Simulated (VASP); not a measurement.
BaFeO3:

```xyz
5
Lattice="3.9000 0.0000 0.0000 0.0000 3.9000 0.0000 0.0000 0.0000 4.0569" Properties=species:S:1:pos:R:3 pbc="T T T"
Ba    0.0000    0.0000    0.0000
Fe    1.9500    1.9500    2.0284
O     0.0000    0.0000    2.0284
O     1.9500    0.0000    0.0000
O     0.0000    1.9500    0.0000
```

The cell was built by a generator and needn't be a form met in nature.

```yaml
Program: VASP 6.6.1
Task: relaxation of cell and atoms
Functional: PBE
Potentials_or_basis: VASP PAW PBE potentials, release 64 (Ba_sv, Fe, O)
Cutoff: 520 eV
k_mesh: 4 × 4 × 4
Occupations: gaussian, width 0.15 eV
Spin: collinear spin, ferromagnetic start
Starting_moments: "[0.0, 3.0, 0.0, 0.0, 0.0] μB"
```

At the start: pressure 80.6 GPa; volume 12.34 Å³/atom.

Task: How do energy, volume and symmetry change on relaxing?

Result: Over 15 steps the energy falls by 1155.8 meV/atom and the volume is 18.75 Å³/atom (+52.0 %); space group P4/mmm (No. 123, to 0.05 Å); moment 4.50 μB per cell.

The path:
| step | energy change (eV) | largest force (eV/Å) | pressure (GPa) | volume (Å³) |
| --- | --- | --- | --- | --- |
| 1 | 0.0000 | 0.0000 | 80.59 | 61.71 |
| 2 | -0.4712 | 0.0000 | -9.98 | 135.39 |
| 3 | -4.5976 | 0.0000 | -15.06 | 117.08 |
| 4 | -5.6578 | 0.0000 | -5.25 | 100.31 |
| 5 | -5.7736 | 0.0000 | 0.34 | 94.34 |
| 6 | -5.7693 | 0.0000 | -1.31 | 95.08 |
| 7 | -5.7781 | 0.0000 | 0.46 | 93.16 |
| 8 | -5.7787 | 0.0000 | 1.20 | 93.42 |
| 9 | -5.7768 | 0.0000 | -0.25 | 94.08 |
| 10 | -5.7777 | 0.0000 | -0.31 | 93.87 |
| 11 | -5.7783 | 0.0000 | 0.70 | 93.64 |
| 12 | -5.7775 | 0.0000 | 0.91 | 93.73 |
| 13 | -5.7778 | 0.0000 | -0.10 | 93.80 |
| 14 | -5.7780 | 0.0000 | -0.20 | 93.76 |
| 15 | -5.7788 | 0.0000 | -0.15 | 93.77 |

Final structure:
```
Ba Fe O
1.0
     4.51247    0.00000    0.00000
     0.00000    4.51247    0.00000
     0.00000    0.00000    4.60503
Ba Fe O
1 1 3
Direct
  0.00000 0.00000 0.00000
  0.50000 0.50000 0.50000
  0.00000 0.00000 0.50000
  0.50000 0.00000 0.00000
  0.00000 0.50000 0.00000
```

Caveat: the k mesh is coarse (spacing up to 0.40 Å⁻¹), so the values aren't converged; the volume moved by over 15 % at a fixed basis, so the end points are rough; a cell with one magnetic atom can't hold antiferromagnetic order, which such compounds often take.

The PBE cell relaxation behind this (5 atoms in its input) took 2.8 min of wall time on 2 MPI ranks of Intel Xeon Platinum 8488C (Sapphire Rapids). Command: `mpirun -np 2 vasp_std > vasp.out`. The host was shared with other jobs, which can slow a run.
